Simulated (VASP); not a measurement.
Input:

```
KMnF3
1.0
    4.18268     0.00000     0.00000
    0.00000     4.18268     0.00000
    0.00000     0.00000     4.18268
K Mn F
1 1 3
Direct
  0.50000   0.50000   0.50000
  0.00000   0.00000   0.00000
  0.50000   0.00000   0.00000
  0.00000   0.50000   0.00000
  0.00000   0.00000   0.50000
```

These are LDA (Ceperley-Alder, Perdew-Zunger), VASP's LDA PAW potentials (set 64) (plane waves; VASP) values and carry that method's errors. Run with 400 eV cut-off, 4×4×4 Γ-centred mesh, Fermi-Dirac smearing of 0.020 eV, potentials K_sv Mn_pv F.

At this cut-off the stress carries a Pulay error, which pulls relaxed volumes low. Energy and stress use the plane-wave basis of the starting cell. The run has a spin-polarised start. With one Mn in the cell the order is ferromagnetic. Other spin orders were not tried in this run.

Question: The ions, cell shape and volume are relaxed. Which structure does the run end with?

Answer: 
```
KMnF3
1.0
    4.04230     0.00000     0.00000
    0.00000     4.04230     0.00000
    0.00000     0.00000     4.04230
K Mn F
1 1 3
Direct
  0.50000   0.50000   0.50000
  0.00000   0.00000   0.00000
  0.50000   0.00000   0.00000
  0.00000   0.50000   0.00000
  0.00000   0.00000   0.50000
```
Space group Pm-3m (221), at a tolerance of 0.03 Å. The cell ends with 5.00 μB, on the sites 0.00 4.51 0.09 0.09 0.09 μB.

Question: How do energy and volume change from the first to the last step?

Answer: The energy (σ→0) changes by -56.5 meV/atom and the volume by -9.7 %, in 3 ionic steps.

```json
[
 {"step": "1", "E(σ→0) (eV)": "-30.3483", "max force (eV/Å)": "0.000", "pressure (GPa)": "-11.94", "volume (Å³)": "73.18"},
 {"step": "2", "E(σ→0) (eV)": "-30.5371", "max force (eV/Å)": "0.000", "pressure (GPa)": "6.20", "volume (Å³)": "62.22"},
 {"step": "3", "E(σ→0) (eV)": "-30.6306", "max force (eV/Å)": "0.000", "pressure (GPa)": "-0.09", "volume (Å³)": "66.05"}
]
```

The structure comes from a computed database's KMnF3 entry (Pm-3m); how it stands against other phases isn't given here. This run relaxes it. Symmetry was kept, so distortions that lower it aren't found. The run is one of a series of settings (EDIFFG = -0.01, IBRION = 2, ISIF = 3, NSW = 50 against the base run), some of them coarse on purpose.
